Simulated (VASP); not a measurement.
## A VASP 6.6.1 single-point calculation on LaScN2

INCAR

```
GGA = PE
SIGMA = 0.2
NSW = 0
ISMEAR = 0
PREC = Accurate
NBANDS = 24
EDIFF = 1E-7
ENCUT = 520
LMAXMIX = 6
LREAL = .FALSE.
LASPH = .TRUE.
IBRION = -1
LWAVE = .FALSE.
NELM = 120
ISIF = 2
LCHARG = .FALSE.
```

KPOINTS

```
KPOINTS created by Atomic Simulation Environment
0
Gamma
2 2 1
0 0 0
```

POSCAR

```
Sc La N
 1.0000000000000000
     3.9222000000000001   -0.0439000000000000    0.0256000000000000
    -1.9991000000000001    3.2745000000000002   -0.0520000000000000
     0.0383000000000000   -0.0677000000000000    5.6585999999999999
 Sc  La  N
   1   1   2
Cartesian
 -0.1313218900000000  2.1630227800000004  0.0666025800000000
  1.9476699900000001  0.9604676600000001  2.7527768799999999
 -0.0279975700000001  2.2517509100000002  2.0248422200000000
  2.0023467900000003  0.9803615100000002  5.2676665799999993
```

The recommended PBE PAW datasets give the neutral cell 32 valence electrons.

Command

```
mpirun -np 1 vasp_std
```

Q: Predict the outcome of this run.

A: It converged. Results: gap between bands v and c on the k mesh 1.62 eV; least direct gap on the k mesh 1.96 eV; pressure 10.4 GPa; largest force 3.69 eV/Å. Band v is the last that the valence electrons fill when counted band by band, and c is the next.

OSZICAR

```
N       E                     dE             d eps       ncg     rms          rms(c)
DAV:   1     0.395430493446E+03    0.39543E+03   -0.14002E+04   208   0.190E+03
DAV:   2     0.394833896185E+02   -0.35595E+03   -0.33008E+03   240   0.416E+02
DAV:   3    -0.359100753526E+02   -0.75393E+02   -0.69934E+02   344   0.180E+02
DAV:   4    -0.410619334651E+02   -0.51519E+01   -0.51183E+01   320   0.459E+01
DAV:   5    -0.413539637252E+02   -0.29203E+00   -0.29158E+00   304   0.111E+01    0.196E+01
DAV:   6    -0.317773473518E+02    0.95766E+01   -0.80703E+01   320   0.547E+01    0.881E+00
DAV:   7    -0.312688476064E+02    0.50850E+00   -0.73507E+00   352   0.244E+01    0.511E+00
DAV:   8    -0.312271673577E+02    0.41680E-01   -0.79799E-01   328   0.763E+00    0.239E+00
DAV:   9    -0.312155972769E+02    0.11570E-01   -0.11239E-01   288   0.277E+00    0.555E-01
DAV:  10    -0.312196727795E+02   -0.40755E-02   -0.27217E-02   328   0.139E+00    0.279E-01
DAV:  11    -0.312210379191E+02   -0.13651E-02   -0.61795E-03   352   0.542E-01    0.124E-01
DAV:  12    -0.312213103621E+02   -0.27244E-03   -0.14297E-03   328   0.272E-01    0.577E-02
DAV:  13    -0.312213856638E+02   -0.75302E-04   -0.25897E-04   328   0.118E-01    0.117E-02
DAV:  14    -0.312213972912E+02   -0.11627E-04   -0.27430E-05   320   0.410E-02    0.837E-03
DAV:  15    -0.312213995978E+02   -0.23066E-05   -0.55751E-06   312   0.242E-02    0.309E-03
DAV:  16    -0.312214001625E+02   -0.56474E-06   -0.13286E-06   288   0.796E-03    0.167E-03
DAV:  17    -0.312214002116E+02   -0.49052E-07   -0.15477E-07   216   0.425E-03
   1 F= -.31221400E+02 E0= -.31221400E+02  d E =-.475883E-08
```

These settings aren't sound, so the numbers aren't properties of the crystal.

On sound settings PBE gives a gap of 1.92 eV on its mesh and a pressure of 4.7 GPa for the intended cell.

The VASP run behind this (4 atoms in its input) needed 14 s of wall time on one MPI rank of Intel Xeon 6975P-C. The host was shared with other jobs, which can slow a run.
